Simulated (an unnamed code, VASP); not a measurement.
# Cross-check of WO2 between VASP and the unnamed code, part 2 of 3

Wanted: the spread between two codes on one cell, functional and k mesh. The cell is taken from a series of runs on this material, whose earlier steps may have relaxed, scaled, displaced or heated it; both programs get it as it stands.

VASP 6.6.1 and the unnamed code.

So far: Starting point; VASP: zone-centre phonons, LDA, pair 1.

## (3) the unnamed code: zone-centre phonons, LDA, pair 1

Level of this step: the unnamed code beside VASP: Kohn-Sham DFT, plane waves, LDA (unnamed code).

The unnamed code runs on its PAW soft_1 files.

The same cell, functional (in two slightly different forms) and mesh now go to the unnamed code, which takes its cutoff from its data sets.

Input file input.yaml:

```yaml
crystal:
  lattice:
    - [2.7927259918, 0.0, 0.0]
    - [-1.3963629959, 2.3460145051, 0.0]
    - [0.0, 0.0, 28.7]
  atoms:
    - { symbol: W, position: [0.3323567864, 0.6647135728, 0.3484320557] }
    - { symbol: O, position: [0.6671549401, 0.3343098802, 0.3912421343] }
    - { symbol: O, position: [0.6671549401, 0.3343098802, 0.3056219772] }
  periodic: [true, true, false]
kpoints:
  mp_grid: { grid: [12, 12, 1] }
hamiltonian:
  xc: lda
  pseudopotentials: { kind: paw, paw: { folder: soft_1 }, xc_functional: pbe }
scf:
  occupations: { method: fixed }
output:
  eigenvalues: true
phonons:
  method: dfpt
```

On the command line:

```console
> dft run input.yaml --threads 4 --pin off --max-ram 16384MiB --backend cpu --events-out ev --progress --plain --runs-dir out
```

Numbers of over 12 decimals in the logs are rounded to 6 here.

The program printed:

```text
Warning: crystal.symmetry: narrowed to the stabiliser of the run's FFT grids — unitary ops 4 → 2. A phonons.method: dfpt run fills in the rows of the dynamical matrix that it does not solve by its symmetry operations, which is exact only for operations that map its FFT grids onto themselves: filled in by any other, the frequencies could depend on the order in which like atoms are typed, or, by more than the grids' own error, on where the crystal sits among the grids' points. Excluded: 2 operations. The run can therefore solve more perturbations, solve them on more k-points, or both, and cost more. [rest of the remark cut]
Engine: dft, aarch64-unknown-linux-gnu
Pseudopotentials: kind: paw
Pseudopotential: W, paw, valence charge 14, recommended cutoff 420 eV (normal), soft_1/W.paw
Pseudopotential: O, paw, valence charge 6, recommended cutoff 420 eV (normal), soft_1/O.paw
Functional definition: SPW92
  exchange = slater_x
  correlation = pw_c
Crystal: 3 atoms, lattice volume = 188.036 Å³
Basis set: ecut = 420 eV, 3713 PW (Γ), exchange–correlation on 40×40×384 points (8 copies of the dense FFT grid, shifted against one another)
Bands: 17, of which v1, the nominal top of the filled ones, is band 13 counted from 1 (12 counted from 0)
Symmetry: 4 space group operations
k-points: 43 of 144 (irreducible under 2 space group operations, time reversal used)
Non-local potential: W, projectors of the file, l = 0: 3, l = 1: 2, l = 2: 2, l = 3: 1
Non-local potential: O, projectors of the file, l = 0: 2, l = 1: 2, l = 2: 1
PAW form: soft (Blöchl's): semilocal exchange-correlation on the pseudo side does not see the compensation charge
PAW frozen core: W, regenerated for the run's functional, and the local potential with it (the file was generated under x = pbe(κ = 0.804, μ = 0.219515), c = pbe(β = 0.066725))
PAW frozen core: O, regenerated for the run's functional, and the local potential with it (the file was generated under x = pbe(κ = 0.804, μ = 0.219515), c = pbe(β = 0.066725))
PAW one-centre angular grid: W, 590 points (default); XC on 64 Gauss nodes
PAW one-centre angular grid: O, 110 points (default); XC on 64 Gauss nodes
Initial density: superposition of atomic densities (neutral atoms: chi_scale 0, normalization atom)
Initial wavefunctions: pseudopotential atomic-orbital guess
Functional: x = slater, c = lda
SCF iter   1: F=—  HF=-11244.173150 eV  |F-HF|=—  |Δ(HF+E_count)|=         —  Δρ=6.69e-2  dr2=8.60e0  ethr=3.10e-3  ⟨swp⟩=7.8  Hψ=5199  notcnv=0  defer=73
preconditioner: auto → none  [insulator: Δε(μ)=1.819 eV  Ē_g=13.727 eV  n_scr=16 (ndim 8)  ℏωp=11.5 eV  f_vac=0.800  ε∞_Penn≈1.7]
SCF iter   2: F=—  HF=-11244.305676 eV  |F-HF|=—  |Δ(HF+E_count)|=   1.33e-1  Δρ=7.46e-2  dr2=1.18e1  ethr=3.10e-3  ⟨swp⟩=7.0  Hψ=3503  notcnv=0  defer=68
SCF iter   3: F=—  HF=-11242.133709 eV  |F-HF|=—  |Δ(HF+E_count)|=    2.17e0  Δρ=1.27e-2  dr2=1.06e-1  ethr=3.10e-3  ⟨swp⟩=5.7  Hψ=2733  notcnv=0  defer=74
SCF iter   4: F=—  HF=-11242.111560 eV  |F-HF|=—  |Δ(HF+E_count)|=   2.21e-2  Δρ=5.07e-3  dr2=2.14e-2  ethr=4.08e-4  ⟨swp⟩=4.0  Hψ=1995  notcnv=0  defer=84
SCF iter   5: F=—  HF=-11242.107161 eV  |F-HF|=—  |Δ(HF+E_count)|=   4.40e-3  Δρ=6.88e-4  dr2=8.62e-4  ethr=8.25e-5  ⟨swp⟩=4.2  Hψ=1606  notcnv=0  defer=86
SCF iter   6: F=—  HF=-11242.107043 eV  |F-HF|=—  |Δ(HF+E_count)|=   1.18e-4  Δρ=2.17e-4  dr2=4.54e-5  ethr=3.32e-6  ⟨swp⟩=3.7  Hψ=1791  notcnv=0  defer=86
SCF iter   7: F=—  HF=-11242.107030 eV  |F-HF|=—  |Δ(HF+E_count)|=   1.33e-5  Δρ=4.52e-5  dr2=1.41e-6  ethr=1.74e-7  ⟨swp⟩=4.2  Hψ=1807  notcnv=0  defer=86
SCF iter   8: F=—  HF=-11242.107136 eV  |F-HF|=—  |Δ(HF+E_count)|=   1.06e-4  Δρ=3.91e-6  dr2=1.76e-8  ethr=5.43e-9  ⟨swp⟩=3.7  Hψ=1748  notcnv=0  defer=85
SCF iter   9: F=—  HF=-11242.107136 eV  |F-HF|=—  |Δ(HF+E_count)|=   4.47e-9  Δρ=8.22e-7  dr2=4.80e-10  ethr=6.77e-11  ⟨swp⟩=3.9  Hψ=1778  notcnv=0  defer=85
SCF iter  10: F=-11242.107136 eV  HF=-11242.107136 eV  |F-HF|=8.73e-11  |Δ(HF+E_count)|=  8.73e-11  Δρ=1.10e-7  dr2=1.70e-11  ethr=1.00e-12  ⟨swp⟩=21.7  Hψ=8298  notcnv=0
SCF 1 converged in 10 iterations: F = -11242.107136 eV  dr2 = 1.70e-11
  greatest PAW one-centre occupation: 0.999 electrons in one spin orbital (limit 2), on the W atom at site 0 (counted from 0), in its partial waves of l = 0
DFPT response loops at Γ: preconditioner auto → none (the input reference at scf.mixing.eps_inf says where Resta's filter doesn't serve); β = 0.50; Broyden in place of MSR1
SCF converged after 10 iterations
Free energy (F): -11242.107136 eV
Harris-Foulkes:  -11242.107136 eV  (|F-HF|=8.73e-11)
Internal energy: -11242.107136 eV  (E = F + TS)
E sigma→0 (E₀):  -11242.107136 eV
Fermi energy:    -6.755090 eV
--- Per-component energies (eV) ---
  E_band       = -713.505005
  E_kinetic    = 760.993977
  E_local      = -57958.900652  (includes V_loc(G=0)·N_el)
  E_nonlocal   = 88.786242
  E_hartree    = 28532.202671
  E_xc         = -407.349514
  E_vxc        = -413.345553  (∫ρ·V_xc dr)
  E_paw        = -8627.544781  (= ΣΔE_a)
  E_vpaw       = -255.446121  (= ΣTr[D̂ρ^β])
  E_aug_tail   = 0.001763  (compensation charges beyond the density's cutoff)
  E_ewald      = 26369.226065
  E_core_change = 0.477092  (= ΣΔE_core)
  E_smearing   = -0.000000  (= −TS)
  E_closure    = -0.000000  (closes the sum)
  Σ components = -11242.107136   (vs F -11242.107136, Δ=0.00e0)
--- Band table (eV; the first three rows and the last of 43) ---
  k-point 0: bands = [... 9 lower, -11.3129, -11.1549, -10.4376, -6.7551, -4.8478, -4.3729, -3.4866, -3.3005]
  k-point 1: bands = [... 9 lower, -11.5290, -11.4799, -10.1846, -6.9519, -4.8062, -4.2966, -3.4661, -3.2677]
  k-point 2: bands = [... 9 lower, -12.1156, -11.8944, -9.9942, -7.5718, -4.6360, -4.0307, -3.6133, -2.7177]
  k-point 42: bands = [... 9 lower, -11.7823, -11.6150, -10.2775, -8.8070, -4.1289, -2.2407, -2.0176, -1.3668]
--- Phonons (Γ-DFPT): 9 representative perturbations + reference, on 43 of 144 k-points (Σ response iterations 40) ---
  ASR residual: 1.748e-4 → 0.000e0 eV/Å²; symmetrization residual: 4.174e-6 eV/Å²
  The last average, over the group as it would stand without the narrowing to the FFT grids, took up to 1.952e-6 eV/Å² of the zone centre's force constants
  ASR residual per site (eV/Å²): 7.38e-5 1.74e-4 1.75e-4
  Γ frequencies (cm⁻¹): 0.00 0.00 0.00 510.71 520.65 521.11 537.06 734.88 744.44
  non-analytic LO–TO correction: not included (Born effective charges unavailable; polar crystals: no LO–TO splitting at Γ)
```

Wall time 30 s (4 threads of Arm Neoverse V2, shared host); peak memory 0.72 GiB.

## (4) Differences

Known differences besides the potentials themselves: fixed occupations in the unnamed code, narrow Gaussian smearing in VASP; the unnamed code cuts the interaction across the vacuum, VASP repeats the sheet without a dipole correction; the data sets hold 26 valence electrons in the unnamed code (on its PAW soft_1 files) and 18 in VASP; the cutoff is 420 eV in the unnamed code and 600 eV in VASP; VASP's log shows a relativistic correction to its local exchange, the unnamed code's none. Total energies have different zeros and are not compared.

The two programs side by side:

```
             quantity  unnamed  VASP  difference
optical mode 1 (cm⁻¹)   510.7  525.6     -2.84 %
optical mode 2 (cm⁻¹)   520.6  535.3     -2.73 %
optical mode 3 (cm⁻¹)   521.1  537.3     -3.01 %
optical mode 4 (cm⁻¹)   537.1  553.2     -2.91 %
optical mode 5 (cm⁻¹)   734.9  748.8     -1.86 %
optical mode 6 (cm⁻¹)   744.4  755.3     -1.44 %
```

Modes are paired by rising frequency, not by their patterns, so a pair may set unlike modes beside each other; they are those without the splitting of longitudinal modes. Where the cell holds vacuum, a pressure given here is an average over it and none of the material.

## (5) VASP: zone-centre phonons, LDA, pair 2

Second derivatives magnify differences that forces hide, and they need a tight electronic threshold.

Input file INCAR:

```
SYSTEM = WO2
PREC = Accurate
ENCUT = 600
EDIFF = 1E-08
NELM = 120
ISMEAR = 0
SIGMA = 0.01
LREAL = .FALSE.
ALGO = Normal
GGA = PW92
NBANDS = 15
LASPH = .TRUE.
LORBIT = 11
LWAVE = .FALSE.
LCHARG = .FALSE.
ISIF = 2
IBRION = 8
GGA_COMPAT = .FALSE.
EFERMI = MIDGAP
NELMDL = -8
KPAR = 2
```

Input file POSCAR:

```
WO2
1.0
    2.7647987319      0.0000000000      0.0000000000
   -1.3823993659      2.3943859382      0.0000000000
    0.0000000000      0.0000000000     28.7000000000
W O
1 2
Direct
    0.3333333333      0.6666666667      0.3484320557
    0.6666666666      0.3333333334      0.3910919585
    0.6666666666      0.3333333334      0.3057721530
```

Input file KPOINTS:

```
Automatic mesh
0
Gamma
12 12 1
0 0 0
```

PAW data sets: W and O (LDA family, release 64).

On the command line:

```console
> mpirun -np 2 vasp_std
```

The program printed:

```text
[banner, memory and clock lines left out]
running    2 mpi-ranks, on    1 nodes
[...]
[... a notice as in an earlier step ...]

 LDA part: xc-table for (Slater(with rela. corr.)+PW92), standard interpolation
 POSCAR, INCAR and KPOINTS ok, starting setup
[...]
entering main loop
       N       E                     dE             d eps       ncg     rms          rms(c)
DAV:   1     0.180791924140E+03    0.18079E+03   -0.71610E+03   570   0.993E+02
DAV:   2    -0.132635799132E+02   -0.19406E+03   -0.17728E+03  1012   0.218E+02
DAV:   3    -0.355609890847E+02   -0.22297E+02   -0.22112E+02   815   0.983E+01
DAV:   4    -0.358962272542E+02   -0.33524E+00   -0.33367E+00   731   0.141E+01
[...]
DAV:  26    -0.315808011407E+02   -0.21343E-07   -0.34116E-10   551   0.825E-05    0.178E-05
DAV:  27    -0.315808011509E+02   -0.10172E-07   -0.36562E-11   544   0.491E-05    0.247E-06
DAV:  28    -0.315808011553E+02   -0.44588E-08    0.29668E-11   551   0.263E-05
   1 F= -.31580801E+02 E0= -.31580801E+02  d E =0.000000E+00
[...]
RMM:   9    -0.343888529785E+00   -0.41987E-06    0.22856E-08  3979   0.716E-05    0.400E-05
RMM:  10    -0.343888633089E+00   -0.10330E-06    0.32821E-08  3930   0.299E-05    0.658E-06
RMM:  11    -0.343888638323E+00   -0.52347E-08    0.18991E-09  3991   0.787E-06    0.209E-06
 first order change of Fermi-energy   0.14337E-03
 force on displaced ion       2 direction 1 : -15.485  -0.000   0.001
 Linear response progress:
  Degree of freedom:   4/  4
       N       E                     dE             d eps       ncg     rms          rms(c)
RMM:   1    -0.419649263695E+00   -0.41965E+00    0.26072E-01  1108   0.432E+00
RMM:   2    -0.405079562762E+00    0.14570E-01   -0.77668E-03   885   0.740E-01    0.684E-01
RMM:   3    -0.405258067696E+00   -0.17850E-03   -0.28602E-03   946   0.366E-01    0.367E-01
RMM:   4    -0.406080666534E+00   -0.82260E-03   -0.96227E-04   951   0.174E-01    0.194E-01
[...]
RMM:  17    -0.405846465451E+00    0.15181E-06   -0.65795E-09  1022   0.698E-05    0.275E-06
RMM:  18    -0.405846415522E+00    0.49928E-07   -0.19546E-08  1005   0.397E-05    0.129E-06
RMM:  19    -0.405846421810E+00   -0.62875E-08   -0.10594E-08   944   0.163E-05    0.716E-07
 first order change of Fermi-energy  -0.19510E+01
 force on displaced ion       2 direction 3 :   0.000   0.000 -30.310
 Linear response finished
```

OUTCAR, selected parts (step 5):

```text
  Total        1.9082026      1.9082026      0.4326511      0.0000000     -0.0000000     -0.0000000
  in kB       16.0914617     16.0914617      3.6484536      0.0000000     -0.0000000     -0.0000000
  external PRESSURE =      11.9437923 kB  Pullay stress =       0.0000000 kB

 POSITION                                       TOTAL-FORCE (eV/Angst)
 -----------------------------------------------------------------------------------
     -0.00000      1.59626     10.00000        -0.000000      0.000000      0.000000
      1.38240      0.79813     11.22434         0.000000      0.000000      0.212724
      1.38240      0.79813      8.77566         0.000000     -0.000000     -0.212724
 -----------------------------------------------------------------------------------
    total drift:                                0.000001     -0.000000     -0.000132

[... 2 further parts left out ...]
```

## (6) the unnamed code: zone-centre phonons, LDA, pair 2

The same cell, functional (in two slightly different forms) and mesh now go to the unnamed code, which takes its cutoff from its data sets.

The cell is taken from a series of runs on this material, whose earlier steps may have relaxed, scaled, displaced or heated it; both programs get it as it stands.

input.yaml, the sections that differ from step 3:

```yaml
crystal:
  lattice:
    - [2.7647987319, 0.0, 0.0]
    - [-1.3823993659, 2.3943859382, 0.0]
    - [0.0, 0.0, 28.7]
  atoms:
    - { symbol: W, position: [0.3333333333, 0.6666666667, 0.3484320557] }
    - { symbol: O, position: [0.6666666667, 0.3333333333, 0.3910919585] }
    - { symbol: O, position: [0.6666666667, 0.3333333333, 0.305772153] }
  periodic: [true, true, false]
# kpoints, hamiltonian, scf, output, phonons: as in step 3
```

On the command line:

```console
> dft run input.yaml --threads 4 --pin off --max-ram 16384MiB --backend cpu --events-out ev --progress --plain --runs-dir out
```

The program printed:

```text
[...]
Crystal: 3 atoms, lattice volume = 189.994 Å³
Basis set: ecut = 420 eV, 3695 PW (Γ), exchange–correlation on 40×40×384 points (8 copies of the dense FFT grid, shifted against one another)
Bands: 17, of which v1, the nominal top of the filled ones, is band 13 counted from 1 (12 counted from 0)
Symmetry: 12 space group operations
[...]
k-point 2: bands = [... 9 lower, -12.1446, -11.7787, -9.9761, -7.5718, -4.4118, -4.1313, -3.6731, -2.7264]
  k-point 42: bands = [... 9 lower, -11.8234, -11.5388, -10.2172, -8.8482, -4.0665, -2.2534, -2.1330, -1.3358]
[...]
ASR residual: 2.182e-4 → 0.000e0 eV/Å²; symmetrization residual: 7.673e-6 eV/Å²
[...]
ASR residual per site (eV/Å²): 3.23e-5 2.18e-4 2.17e-4
  Γ frequencies (cm⁻¹): 0.00 0.00 0.00 512.06 512.06 523.37 523.37 732.71 736.28
[...]
[key lines of the parts left out:]
SCF converged after 10 iterations
Free energy (F): -11242.148338 eV
Fermi energy:    -6.678657 eV
```

Elapsed: 24 s, on 4 threads of Arm Neoverse V2, shared host; peak memory 0.72 GiB.

## (7) Side by side

What differs besides the data sets and the points named for the pairs above, as far as they apply: the data sets hold 26 valence electrons in the unnamed code (on its PAW soft_1 files) and 18 in VASP. Total energies have different zeros and are not compared.

Compared:

```
                  quantity  unnamed  VASP  difference
optical mode 1 to 2 (cm⁻¹)   512.1  527.3     -2.88 %
optical mode 3 to 4 (cm⁻¹)   523.4  540.0     -3.07 %
     optical mode 5 (cm⁻¹)   732.7  745.7     -1.74 %
     optical mode 6 (cm⁻¹)   736.3  746.1     -1.31 %
```

Modes are paired by rising frequency, not by their patterns, so a pair may set unlike modes beside each other; they are those without the splitting of longitudinal modes. Where the cell holds vacuum, a pressure given here is an average over it and none of the material.

## (8) the unnamed code: zone-centre phonons, LDA, pair 3

Second derivatives magnify differences that forces hide, and they need a tight electronic threshold.

The cell is taken from a series of runs on this material, whose earlier steps may have relaxed, scaled, displaced or heated it; both programs get it as it stands.

input.yaml, the sections that differ from step 6:

```yaml
crystal:
  lattice:
    - [2.736871472, 0.0, 0.0]
    - [-1.368435736, 2.4185716547, 0.0]
    - [0.0, 0.0, 28.7]
  atoms:
    - { symbol: W, position: [0.3339253341, 0.6678506681, 0.3484320557] }
    - { symbol: O, position: [0.6663706663, 0.3327413326, 0.391092182] }
    - { symbol: O, position: [0.6663706663, 0.3327413326, 0.3057719294] }
  periodic: [true, true, false]
# kpoints, hamiltonian, scf, output, phonons: as in step 6
```

The program printed:

```text
[...]
Crystal: 3 atoms, lattice volume = 189.974 Å³
Basis set: ecut = 420 eV, 3731 PW (Γ), exchange–correlation on 40×40×384 points (8 copies of the dense FFT grid, shifted against one another)
Bands: 17, of which v1, the nominal top of the filled ones, is band 13 counted from 1 (12 counted from 0)
Symmetry: 4 space group operations
[...]
k-point 2: bands = [... 9 lower, -12.1065, -11.6899, -9.9845, -7.6117, -4.2679, -4.2208, -3.6776, -2.6865]
  k-point 42: bands = [... 9 lower, -11.8768, -11.4932, -10.1992, -8.8802, -4.0028, -2.3531, -2.0019, -1.3062]
[...]
ASR residual: 2.725e-4 → 0.000e0 eV/Å²; symmetrization residual: 5.978e-6 eV/Å²
[...]
ASR residual per site (eV/Å²): 6.16e-5 2.70e-4 2.73e-4
  Γ frequencies (cm⁻¹): 0.00 0.00 0.00 507.64 515.65 517.42 528.77 732.92 736.61
[...]
[key lines of the parts left out:]
SCF converged after 10 iterations
Free energy (F): -11242.139593 eV
Fermi energy:    -6.683537 eV
```

Run time: 30 s. Hardware: 4 threads of Arm Neoverse V2, shared host; peak memory 0.72 GiB.

(Part 2 of 3 ends here.)

[Lines on the potential files, build, host, timing and source positions are cut from VASP's logs without a mark.]

[Logs are printed without paths, hosts, clocks, repeated set-up lines and the standing remarks that a program may print on its own settings, such as how far it seeks lower states.]

[Hosts, paths, dates, database ids (printed as entryN), source tags and the programs' standing remarks are cut or masked in the printed files.]

[VASP runs that did not converge can be left out without a line of their own.]
